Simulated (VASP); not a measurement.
Given:

```xyz
2
Lattice="2.9205 0.0000 0.0000 0.0000 2.9205 0.0000 0.0000 0.0000 2.9205" Properties=species:S:1:pos:R:3 pbc="T T T"
Zn     1.4770     1.4191     1.4588
Cu    -0.0167     0.0412     0.0015
```

Level of theory: PBE GGA, VASP's PBE PAW potentials (set 64) (plane waves; VASP 6.6.1). Numerical set-up: 300 eV cut-off, 9×9×9 Γ-centred mesh, Gaussian smearing of 0.27 eV, potentials Zn Cu.

At this cut-off the stress carries a Pulay error, which pulls relaxed volumes low.

Problem. What does the run give for the energy per atom (σ→0), pressure, largest force?

Solution. 
```
Quantity                        Value
---------------------  --------------
energy per atom (σ→0)  -2.476 eV/atom
pressure                     5.22 GPa
largest force              0.488 eV/Å
```

The structure comes from a computed database's ZnCu entry; how it stands against other phases isn't given here. The cell was not relaxed at this level, atoms are displaced from their ideal sites. The electron count is odd and the run is not spin-polarised, which forces a metal.
